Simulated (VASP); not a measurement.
Wanted: the native input for a VASP 6.6.1 run.

- Task: relaxation of cell and atoms
- Functional: PBE
- Potentials or basis: VASP PAW PBE potentials, release 64 (K_sv, Ru_pv, O)
- Cutoff: 520 eV
- k mesh: 4 × 4 × 4
- Occupations: gaussian, width 0.15 eV
- Spin: no spin polarisation
- Further INCAR settings: PREC = Normal; ALGO = Fast; EDIFF = 0.0001; IBRION = 2; EDIFFG = -0.08; NSW = 24; ISIF = 3

The structure of KRuO2 lies in POSCAR:

```
KRuO2
1.0
    4.0275445200      0.0000000000      0.0000000000
    0.0000000000      4.0275445200      0.0000000000
    0.0000000000      0.0000000000      3.8213211100
K Ru O
1 1 2
Direct
    0.0000000000      0.0000000000      0.0000000000
    0.5000000000      0.5000000000      0.0000000000
    0.0000000000      0.5000000000      0.5000000000
    0.5000000000      0.0000000000      0.5000000000
```

The cell was built by a generator and needn't be a form met in nature.

One way to write it, as run:

INCAR

```
PREC = Normal
ENCUT = 520
EDIFF = 1E-4
ISMEAR = 0
SIGMA = 0.15
LREAL = False
LASPH = True
NELM = 60
ALGO = Fast
ISIF = 3
LWAVE = False
LCHARG = False
GGA = PE
IBRION = 2
NSW = 24
EDIFFG = -0.08
```

KPOINTS

```
regular mesh
0
Gamma
  4 4 4
```

Potentials or basis: VASP PAW PBE potentials, release 64 (K_sv, Ru_pv, O).

The run is started by

```console
$ cat potpaw_PBE.64/K_sv/POTCAR potpaw_PBE.64/Ru_pv/POTCAR potpaw_PBE.64/O/POTCAR > POTCAR
$ mpirun -np 1 vasp_std > vasp.out
```

Results of the run:

```json
{
  "Relaxed volume": "11.85 Å³/atom",
  "Relaxed cell": "a = 4.181 Å, b = 4.181 Å, c = 2.712 Å, α = 90.00°, β = 90.00°, γ = 90.00°",
  "Space group after relaxing (to 0.05 Å)": "P4/mmm (No. 123)",
  "Energy gained by relaxing": "814.2 meV/atom",
  "Ionic steps": "9",
  "Pressure after relaxing": "0.0 GPa",
  "Band gap on the k mesh": "none (metal or under the smearing width)"
}
```

Caveat: the k mesh is coarse (spacing up to 0.41 Å⁻¹), so the values aren't converged; the volume moved by over 15 % at a fixed basis, so the end points are rough; an odd number of electrons without spin polarisation forces a metal; a magnetic or distorted state may lie lower.

It took 79 s on 1 thread of Intel(R) Xeon(R) Platinum 8259CL CPU @ 2.50GHz (Skylake/Cascade Lake), with other jobs on the host, peak memory 0.16 GiB.
